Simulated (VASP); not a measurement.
Computed results, one entry a study.

```
Al(100), as cut: electronic structure
1.0
     2.86378    0.00000    0.00000
     0.00000    2.86378    0.00000
     0.00000    0.00000   34.20000
Al
9
Direct
  0.00000 0.00000 0.26316
  0.50000 0.50000 0.32237
  0.00000 0.00000 0.38158
  0.50000 0.50000 0.44079
  0.00000 0.00000 0.50000
  0.50000 0.50000 0.55921
  0.00000 0.00000 0.61842
  0.50000 0.50000 0.67763
  0.00000 0.00000 0.73684
# method: PBE; plane waves and PAW (Al) (and 1 further level or step)
# program: VASP 6.6.1
# settings of one run: field 0.1, PAW datasets (Al), PAW release PBE 64, 18×18×1 k-mesh, ENCUT 300 eV, ISMEAR -1, SIGMA 0.1 eV
# notes: The cell in the plane was kept as given and was not relaxed here.
# work function of the clean slab: 4.24 eV
# polarisability per area of the slab or monolayer: 1.55 Å
```

Measured cost of this study's runs, whether or not they are used above (VASP, PBE, Al, 9 atoms, k-mesh 18×18×1, cutoff 300 eV), all on 4 MPI ranks of AMD EPYC 7R43 (Zen 3), shared host:

| run | runs | wall time |
| --- | --- | --- |
| SCF, bands and DOS | 1 | 77 s |
| SCF | 3 | 38 to 41 s each |

[Lines on the potential files, build, host, timing and source positions are cut from VASP's logs without a mark.]

[Logs are printed without paths, hosts, clocks, repeated set-up lines and the standing remarks that a program may print on its own settings, such as how far it seeks lower states.]

[Hosts, paths, dates, database ids (printed as entryN), source tags and the programs' standing remarks are cut or masked in the printed files.]

[Runs that stopped without an error message from VASP are left out.]

[In band tables of VASP the shares of atoms and orbitals are scaled to a sum of 1 inside the atoms' spheres.]
